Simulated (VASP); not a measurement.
Level of theory: PBE GGA, VASP's PBE PAW potentials (set 64) (plane waves; VASP 6.6.1).

The input files of a VASP run:

### POSCAR
```
Cu3Au
3.7806850
  0.9999998702   0.0000000000   0.0000000000
  0.0000000000   0.9999998702   0.0000000000
  0.0000000000   0.0000000000   0.9999998702
Cu Au
3 1
Cartesian
  0.0000000000   0.4999999351   0.4999999351
  0.4999999351   0.0000000000   0.4999999351
  0.4999999351   0.4999999351   0.0000000000
  0.0000000000   0.0000000000   0.0000000000
```

INCAR:
```
ALGO = Normal
EDIFF = 1E-7
ENCUT = 520
GGA = PE
ICHARG = 11
ISMEAR = 0
LASPH = .TRUE.
LCHARG = .FALSE.
LMAXMIX = 6
LORBIT = 11
LREAL = .FALSE.
LWAVE = .FALSE.
NELM = 100
PREC = Accurate
SIGMA = 0.05
SYSTEM = Cu3Au
```

File KPOINTS:
```
k-points along high-symmetry lines
15
Line-mode
Reciprocal
  0.000000   0.000000   0.000000 ! GAMMA
  0.000000   0.500000   0.000000 ! X

  0.000000   0.500000   0.000000 ! X
  0.500000   0.500000   0.000000 ! M

  0.500000   0.500000   0.000000 ! M
  0.000000   0.000000   0.000000 ! GAMMA

  0.000000   0.000000   0.000000 ! GAMMA
  0.500000   0.500000   0.500000 ! R

  0.500000   0.500000   0.500000 ! R
  0.000000   0.500000   0.000000 ! X

  0.500000   0.500000   0.500000 ! R
  0.500000   0.500000   0.000000 ! M
```

POTCAR, in this order: Cu Au (PBE.64 set). Program: vasp_std. Read from the step before: CHGCAR.

Output

File OSZICAR:
```
       N       E                     dE             d eps       ncg     rms          rms(c)
DAV:   1     0.357506115534E+03    0.35751E+03   -0.20985E+04  4784   0.278E+03
DAV:   2     0.211502827013E+02   -0.33636E+03   -0.32666E+03  4712   0.450E+02
DAV:   3    -0.118434071058E+02   -0.32994E+02   -0.31443E+02  5678   0.177E+02
DAV:   4    -0.127631395229E+02   -0.91973E+00   -0.91618E+00  6006   0.323E+01
DAV:   5    -0.127794213644E+02   -0.16282E-01   -0.16259E-01  6564   0.327E+00
DAV:   6    -0.127798769347E+02   -0.45557E-03   -0.45554E-03  6668   0.478E-01
DAV:   7    -0.127798852414E+02   -0.83066E-05   -0.83071E-05  6672   0.612E-02
DAV:   8    -0.127798853170E+02   -0.75643E-07   -0.75190E-07  4738   0.746E-03
   1 F= -.12779885E+02 E0= -.12778221E+02  d E =-.332831E-02
```

File OUTCAR:
```
 val. band max:        7.5080474037   @ k =   0.3929   0.3929   0.0000

 cond. band min:       7.5217910505   @ k =   0.4286   0.5000   0.4286



 k-point     1 :       0.0000    0.0000    0.0000
  band No.  band energies     occupation
      1      -1.5002      2.00000
      2       1.7077      2.00000
      3       1.7077      2.00000
      4       2.4985      2.00000
      5       2.4985      2.00000
      6       2.4985      2.00000
      7       3.5104      2.00000
      8       4.8890      2.00000
      9       4.8890      2.00000
     10       4.8890      2.00000
     11       5.7037      2.00000
     12       5.7037      2.00000
     13       6.2784      2.00000
     14       6.2984      2.00000
     15       6.2984      2.00000
     16       6.4167      2.00000
     17       6.4167      2.00000
     18       6.4167      2.00000
     19       6.5305      2.00000
     20       6.5305      2.00000
     21       6.5305      2.00000
     22       9.2242      0.00000
     23       9.2242      0.00000
     24       9.2242      0.00000
     25      13.7270      0.00000
     26      15.2381      0.00000

 k-point     2 :       0.0000    0.0357    0.0000
  band No.  band energies     occupation
      1      -1.4851      2.00000
      2       1.7134      2.00000
      3       1.7151      2.00000
      4       2.5015      2.00000
      5       2.5020      2.00000
      6       2.5020      2.00000
      7       3.5141      2.00000
      8       4.8850      2.00000
      9       4.8919      2.00000
     10       4.8919      2.00000
     11       5.6987      2.00000
     12       5.7054      2.00000
     13       6.2747      2.00000
     14       6.2922      2.00000
     15       6.2947      2.00000
     16       6.4006      2.00000
     17       6.4006      2.00000
     18       6.4167      2.00000
     19       6.5061      2.00000
     20       6.5061      2.00000
     21       6.5305      2.00000
     22       9.1218      0.00000
     23       9.2726      0.00000
...
```

The density is held fixed in this step, so its total energy and stress have no physical meaning. Unless said otherwise, spin-orbit coupling is left out, though it shifts the bands of the heavy elements here.

The compound is Cu3Au in the L1_2 structure. It was relaxed first.
